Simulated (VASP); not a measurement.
All values below come from PBEsol GGA, VASP's PBE PAW potentials (set 64) (plane waves; VASP).

A VASP calculation is set up with these files.

File KPOINTS:
```
Automatic mesh
0
Gamma
6 6 6
0 0 0
```

### INCAR
```
SYSTEM=NdSb
PREC=Accurate; ENCUT=300; LREAL=.FALSE.
LASPH=.TRUE.
EDIFF=1E-6; NELM=100; ALGO=Normal
LMAXMIX=6
ISMEAR=-1; SIGMA=0.05
GGA=PS
MAGMOM=0.0 3.0
ISPIN=2
IBRION=2; NSW=50; ISIF=3
EDIFFG=-0.01
LWAVE=.FALSE.; LCHARG=.FALSE.; LORBIT=11
```

POSCAR:
```
NdSb
1.0
  0.0000000000   3.1595000000   3.1595000000
  3.1595000000   0.0000000000   3.1595000000
  3.1595000000   3.1595000000   0.0000000000
Sb Nd
1 1
Cartesian
  3.1595000000   3.1595000000   3.1595000000
  0.0000000000   0.0000000000   0.0000000000
```

POTCAR, in this order: Sb Nd (PBE.64 set). Program: vasp_std.

At this cut-off the stress carries a Pulay error, which pulls relaxed volumes low. Unless said otherwise, spin-orbit coupling is left out, though it shifts the bands of the heavy elements here.

Task: What does the run give for the energy per atom (σ→0), cell moment, volume per atom, band gap (on the k-mesh)?

Result: 
The energy per atom (σ→0) is -6.762 eV/atom. The cell moment is 3.10 μB. The band gap (on the k-mesh) comes out as none (metal, semimetal or under 0.01 eV). The volume per atom is 31.11 Å^3/atom.

### OSZICAR
```
...
DAV:   5    -0.135359236448E+02   -0.24071E-04   -0.13329E-04  1788   0.793E-02    0.153E-01
DAV:   6    -0.135359204394E+02    0.32054E-05   -0.12847E-05  1553   0.392E-02    0.138E-01
DAV:   7    -0.135359163001E+02    0.41393E-05   -0.69014E-05  1742   0.784E-02    0.562E-02
DAV:   8    -0.135359115847E+02    0.47153E-05   -0.59193E-06  1350   0.226E-02    0.351E-02
DAV:   9    -0.135359097404E+02    0.18443E-05   -0.65359E-07   662   0.100E-02    0.291E-02
DAV:  10    -0.135359075536E+02    0.21868E-05   -0.14191E-05  1719   0.248E-02    0.104E-02
DAV:  11    -0.135359076860E+02   -0.13243E-06   -0.37125E-07   599   0.558E-03
   9 F= -.13535908E+02 E0= -.13524124E+02  d E =-.163058E-04  mag=     3.1005
```

The structure comes from a measured NdSb entry (Fm-3m) of the Crystallography Open Database, whose conditions weren't checked. This run relaxes it with ferromagnetic order, the only order that a cell with one Nd atom allows, though NdSb is antiferromagnetic at low temperature. The Nd 4f electrons are in the valence and get no Hubbard U, so the 4f levels aren't reliable. Symmetry was kept, so distortions that lower it aren't found. The run is one of a series of settings (EDIFFG = -0.01, IBRION = 2, ISIF = 3, NSW = 50 against the base run), some of them coarse on purpose.
